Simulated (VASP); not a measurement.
HgSe (space group F-43m): the measured cell of entry 1538962 of the Crystallography Open Database is

Space group F-43m (No. 216); a = b = c = 6.0720 Å, α = β = γ = 90.00°

```json
[
 {"atom": "Hg", "site": "4a", "symmetry": "-43m", "x": "0.0000", "y": "0.0000", "z": "0.0000"},
 {"atom": "Se", "site": "4d", "symmetry": "-43m", "x": "0.7500", "y": "0.7500", "z": "0.7500"}
]
```
(The calculation used a cell of 2 atoms; values per cell refer to that cell.)

Calculation: r2SCAN+rVV10, VASP's PBE PAW potentials (set 64) (plane waves; VASP). Run with 400 eV cut-off, 12×12×12 Γ-centred mesh, tetrahedra with Blöchl corrections, potentials Hg Se.

The calculation is for a static lattice at zero pressure; the measurement, whose temperature isn't given here, holds thermal and zero-point expansion. The entry's conditions were not checked, so it may have been measured under pressure.

How far does the relaxed conventional cell lie from the measured one?

|  | measured | computed | difference |
|---|---|---|---|
| a (Å) | 6.072 | 6.159 | +1.4 % |
| V (Å³/atom) | 27.98 | 29.20 | +4.3 % |

The structure comes from a measured HgSe entry (F-43m) of the Crystallography Open Database, whose conditions weren't checked. It was relaxed first. Symmetry was kept, so distortions that lower it aren't found.
